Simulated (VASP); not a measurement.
A convergence study with VASP on AlN (wurtzite): a few settings are varied, all else stays as given below, so the limit is that of these other settings.

```
AlN
1.0
    1.55500    -2.69334     0.00000
    1.55500     2.69334     0.00000
    0.00000     0.00000     4.98000
Al N
2 2
Cartesian
  1.55500  -0.89778   2.49000
  1.55500   0.89778   0.00000
  1.55500  -0.89778   4.39236
  1.55500   0.89778   1.90236
```

Computed with PBE GGA, VASP's PBE PAW potentials (set 64) (plane waves; VASP). The last row used: 700 eV cut-off, 15×15×8 Γ-centred mesh, second-order Methfessel-Paxton smearing of 0.40 eV, potentials Al N.

```csv
setting,E (eV/atom),pressure (GPa),irreducible k-points
"ISMEAR = -1, SIGMA = 0.01, 4×4×2 mesh",-7.4370,3.70,8
"ISMEAR = -1, SIGMA = 0.2, 4×4×2 mesh",-7.4370,3.70,8
"ISMEAR = 0, SIGMA = 0.01, 4×4×2 mesh",-7.4370,3.70,8
"ISMEAR = 0, SIGMA = 0.2, 4×4×2 mesh",-7.4370,3.70,8
"ISMEAR = 1, SIGMA = 0.01, 4×4×2 mesh",-7.4370,3.70,8
"ISMEAR = 1, SIGMA = 0.2, 4×4×2 mesh",-7.4370,3.70,8
"ISMEAR = 2, SIGMA = 0.01, 4×4×2 mesh",-7.4370,3.70,8
"ISMEAR = 2, SIGMA = 0.2, 4×4×2 mesh",-7.4369,3.70,8
"ISMEAR = -1, SIGMA = 0.05, 9×9×5 mesh",-7.4449,3.76,36
"ISMEAR = -1, SIGMA = 0.2, 9×9×5 mesh",-7.4449,3.76,36
"ISMEAR = 0, SIGMA = 0.05, 9×9×5 mesh",-7.4449,3.76,36
"ISMEAR = 0, SIGMA = 0.2, 9×9×5 mesh",-7.4449,3.76,36
"ISMEAR = 1, SIGMA = 0.05, 9×9×5 mesh",-7.4449,3.76,36
"ISMEAR = 1, SIGMA = 0.2, 9×9×5 mesh",?,3.76,36
"ISMEAR = 2, SIGMA = 0.05, 9×9×5 mesh",-7.4449,3.76,36
"ISMEAR = 2, SIGMA = 0.2, 9×9×5 mesh",-7.4449,3.76,36
"ISMEAR = -1, SIGMA = 0.05, 15×15×8 mesh",-7.4449,3.76,135
"ISMEAR = -1, SIGMA = 0.4, 15×15×8 mesh",-7.4443,3.78,135
"ISMEAR = 0, SIGMA = 0.05, 15×15×8 mesh",-7.4449,3.76,135
"ISMEAR = 0, SIGMA = 0.4, 15×15×8 mesh",-7.4449,3.76,135
"ISMEAR = 1, SIGMA = 0.05, 15×15×8 mesh",-7.4449,3.76,135
"ISMEAR = 1, SIGMA = 0.4, 15×15×8 mesh",-7.4451,3.73,135
"ISMEAR = 2, SIGMA = 0.05, 15×15×8 mesh",-7.4449,3.76,135
"ISMEAR = 2, SIGMA = 0.4, 15×15×8 mesh",-7.4449,?,135
```

Question: Complete the blanks.

Answer: 
- ISMEAR = 1, SIGMA = 0.2, 9×9×5 mesh, E (eV/atom): -7.4450
- ISMEAR = 2, SIGMA = 0.4, 15×15×8 mesh, pressure (GPa): 3.75

Left out are rungs that failed or repeat a setting and relaxations that didn't move; long series are thinned to 24 rows.

The compound is AlN in the wurtzite structure. The cell was not relaxed at this level.
